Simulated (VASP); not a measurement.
The cell holds one Al3Sc (L1_2) (111) slab, with vacuum along c, ions free to move until forces fall under 0.03 eV/Å, no reconstruction beyond this cell, dipole correction on.

Data:

```
Al3Sc
1.0
    5.80815     0.00000     0.00000
   -2.90408     5.03001     0.00000
    0.00000     0.00000    24.51022
Sc Al
4 12
Direct
  0.00000   0.00000   0.35541
  0.33333   0.66667   0.45348
  0.66667   0.33333   0.54652
  0.00000   0.00000   0.64459
  0.50146   0.49854   0.34918
  0.50146   0.00293   0.34918
  0.99707   0.49854   0.34918
  0.83068   0.16932   0.44961
  0.83068   0.66136   0.44961
  0.33864   0.16932   0.44961
  0.16932   0.83068   0.55039
  0.16932   0.33864   0.55039
  0.66136   0.83068   0.55039
  0.49854   0.50146   0.65082
  0.49854   0.99707   0.65082
  0.00293   0.50146   0.65082
```

All values below come from PBE GGA, VASP's PBE PAW potentials (set 64) (plane waves; VASP). Run with 400 eV cut-off, 6×6×1 Γ-centred mesh, first-order Methfessel-Paxton smearing of 0.10 eV, potentials Sc_sv Al.

Slab and bulk use different k-meshes, so the surface energy is good to a few per cent at best.

### Question
Predict its surface energy, work function, band gap (on the k-mesh).

### Answer

```
Property                                                    Result
------------------------  ----------------------------------------
surface energy                                           1.24 J/m²
work function                                              4.29 eV
band gap (on the k-mesh)  none (metal, semimetal or under 0.01 eV)
```

The cell is a thin slab with vacuum, built from Al3Sc (L1_2): (111) face.
